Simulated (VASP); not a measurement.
# ThSb (P-6m2) in VASP: notebook, part 2 of 2

VASP 6.6.1. The steps go on from the part before.

### 4 Relaxation of shape and atoms at fixed volume, PBEsol

This run uses another cell than the first one, of 31.31 Å³/atom, 0.882 times its volume.

File INCAR:

```
SYSTEM = ThSb
ALGO = Fast ; EDIFF = 1E-6
EDIFFG = -0.01 ; ENCUT = 600
GGA = PS ; IBRION = 2
ISIF = 4 ; ISMEAR = 0
LASPH = .TRUE. ; LCHARG = .FALSE.
LREAL = .FALSE. ; LWAVE = .FALSE.
NELM = 100 ; NSW = 60
PREC = Accurate ; SIGMA = 0.05
```

File KPOINTS:

```
k-points
0
G
  8 8 8
  0 0 0
```

File POSCAR:

```
ThSb
1.0
    4.1803888452      0.0000000000      0.0000000000
   -2.0901944226      3.6203229376      0.0000000000
    0.0000000000      0.0000000000      4.1375575810
Th Sb
1 1
Direct
    0.0000000000      0.0000000000      0.0000000000
    0.6666666667      0.3333333333      0.5000000000
```

Potentials or basis: VASP PAW PBE potentials, release 64 (Th, Sb).

On the command line:

```console
$ cat potpaw_PBE.64/Th/POTCAR potpaw_PBE.64/Sb/POTCAR > POTCAR
$ mpirun -np 1 vasp_std > vasp.out
```

OUTCAR:

```text
SYSTEM = ThSb
   EDIFF = 1E-6
   EDIFFG = -0.01
   ENCUT = 600
   GGA = PS
   IBRION = 2
   ISIF = 4
   ISMEAR = 0
   LASPH = .TRUE.
   LREAL = .FALSE.
   NELM = 100
   NSW = 60
   PREC = Accurate

 ion  position               nearest neighbor table
   1  0.000  0.000  0.000-   2 3.18   2 3.18   2 3.18   2 3.18   2 3.18   2 3.18
   2  0.667  0.333  0.500-   1 3.18   1 3.18   1 3.18   1 3.18   1 3.18   1 3.18

  LATTYP: Found a hexagonal cell.
 ALAT       =     4.1803888452
 C/A-ratio  =     0.9897542392

  Lattice vectors:

 A1 = (   4.1803888452,   0.0000000000,   0.0000000000)
 A2 = (  -2.0901944226,   3.6203229376,   0.0000000000)
 A3 = (   0.0000000000,   0.0000000000,   4.1375575810)

Analysis of symmetry for initial positions (statically):
=====================================================================
 Subroutine PRICEL returns:
 Original cell was already a primitive cell.

 Routine SETGRP: Setting up the symmetry group for a
 hexagonal supercell.

 Subroutine GETGRP returns: Found 12 space group operations
 (whereof 12 operations were pure point group operations)
 out of a pool of 24 trial point group operations.
[... 219 lines left out ...]
 Fermi energy:         7.1411611498

 k-point     1 :       0.0000    0.0000    0.0000
  band No.  band energies     occupation
      1     -32.7107      2.00000
      2     -10.4621      2.00000
      3     -10.4230      2.00000
      4     -10.4230      2.00000
      5      -2.9371      2.00000
      6       5.7504      2.00000
      7       5.8155      2.00000
      8       5.8155      2.00000
      9       6.7488      2.00000
     10       7.9219      0.00000
     11       8.8493      0.00000
     12       8.8497      0.00000
[... 331 lines left out ...]
 k-point    24 :       0.3750    0.0000    0.2500
  band No.  band energies     occupation
      1     -32.6855      2.00000
      2     -10.8900      2.00000
      3     -10.6039      2.00000
      4     -10.5056      2.00000
      5      -1.5352      2.00000
      6       3.4754      2.00000
      7       5.1125      2.00000
      8       5.7540      2.00000
      9       7.1510      0.78052
     10       8.2877      0.00000
     11       8.7406      0.00000
     12       8.9689      0.00000

 [... further k-points ...]
[... 5 lines left out ...]
  --------------------------------------------------------------------------------------
  -------------------------------------------------------------------------------------
  Total        0.0053931      0.0053931      0.0105872      0.0000000     -0.0000000      0.0000000
  in kB        0.1379866      0.1379866      0.2708829      0.0000000     -0.0000000      0.0000000
  external PRESSURE =       0.1822854 kB  Pullay stress =       0.0000000 kB

 VOLUME and BASIS-vectors are now :
 -----------------------------------------------------------------------------
  energy-cutoff  :      600.00
  volume of cell :       62.62
      direct lattice vectors                 reciprocal lattice vectors
     4.179148683  0.000000000 -0.000000000     0.239283183  0.138150210 -0.000000000
    -2.089574341  3.619248926  0.000000000    -0.000000000  0.276300420 -0.000000000
     0.000000000  0.000000000  4.140013586     0.000000000  0.000000000  0.241545101

 POSITION                                       TOTAL-FORCE (eV/Angst)
 -----------------------------------------------------------------------------------
      0.00000      0.00000     -0.00000        -0.000000      0.000000     -0.000000
      2.08957      1.20642      2.07001         0.000000     -0.000000      0.000000
 -----------------------------------------------------------------------------------
    total drift:                               -0.000000      0.000000     -0.000000

  FREE ENERGIE OF THE ION-ELECTRON SYSTEM (eV)
  ---------------------------------------------------
  free  energy   TOTEN  =       -14.1749102061 eV

  energy  without entropy=      -14.1711589118  energy(sigma->0) =      -14.17303456

 reached required accuracy - stopping structural energy minimisation
```

OSZICAR:

```text
N       E                     dE             d eps       ncg     rms          rms(c)
DAV:   1     0.159155618539E+03    0.15916E+03   -0.73160E+03  1200   0.139E+03
DAV:   2     0.457423807585E+00   -0.15870E+03   -0.15628E+03  1616   0.281E+02
[... 30 lines left out ...]
   1 F= -.14174912E+02 E0= -.14173035E+02  d E =-.141749E+02
       N       E                     dE             d eps       ncg     rms          rms(c)
DAV:   1    -0.141749612422E+02   -0.48465E-04   -0.20228E-03  1532   0.469E-01    0.101E-01
RMM:   2    -0.141749155274E+02    0.45715E-04   -0.14164E-04  1356   0.129E-01    0.840E-02
RMM:   3    -0.141749101341E+02    0.53933E-05   -0.13904E-04  1443   0.766E-02    0.407E-02
RMM:   4    -0.141749095949E+02    0.53927E-06   -0.19363E-05  1398   0.456E-02    0.872E-03
RMM:   5    -0.141749102061E+02   -0.61127E-06   -0.90413E-06  1323   0.177E-02
   2 F= -.14174910E+02 E0= -.14173035E+02  d E =0.176658E-05
```

Run time: 2.6 min. Hardware: 1 thread of Intel Xeon Platinum 8259CL at 2.50GHz (Skylake/Cascade Lake), shared host; peak memory 0.27 GiB.

What came out:

```yaml
Free_energy: -14.1749 eV
Energy_gained_by_relaxing: 0.0 meV/atom
Ionic_steps: 2
Pressure_after_relaxing: 0.0 GPa
Band_gap_on_the_k_mesh: none (metal or under the smearing width)
```

Final structure:
```cif
data_structure
_symmetry_space_group_name_H-M 'P 1'
_symmetry_Int_Tables_number 1
_cell_length_a 4.1791
_cell_length_b 4.1791
_cell_length_c 4.1400
_cell_angle_alpha 90.000
_cell_angle_beta 90.000
_cell_angle_gamma 120.000
_cell_volume 62.62
loop_
_atom_site_label
_atom_site_type_symbol
_atom_site_fract_x
_atom_site_fract_y
_atom_site_fract_z
_atom_site_occupancy
Th1 Th 0.00000 0.00000 0.00000 1
Sb1 Sb 0.66667 0.33333 0.50000 1
```

Caveat: the PAW data sets were made with another functional, which shifts forces and pressure a little; spin-orbit coupling is left out, which moves the levels of the heavy elements.

### 5 Overview

```tsv
task	cell	k mesh	cutoff (eV)	mesh quality	gap on the mesh (eV)	pressure (GPa)
single point	P-6m2, 35.5 Å³/atom	6 × 6 × 4	520	coarse	none	-7.7
single point	P-6m2, 31.31 Å³/atom	8 × 8 × 8	520	not flagged	none	0.0
relaxation of shape and atoms at fixed volume	relaxed at fixed volume	8 × 8 × 8	600	not flagged	none	0.0
```

Alike in all rows: level PBEsol; potentials or basis VASP PAW PBE potentials, release 64 (Th, Sb); no spin polarisation; smearing gaussian 0.05 eV.

Caveats: some runs use coarse meshes; the PAW data sets were made with another functional, which shifts forces and pressure a little; spin-orbit coupling is left out, which moves the levels of the heavy elements.

Absolute energies hang on the potentials; compare differences alone.
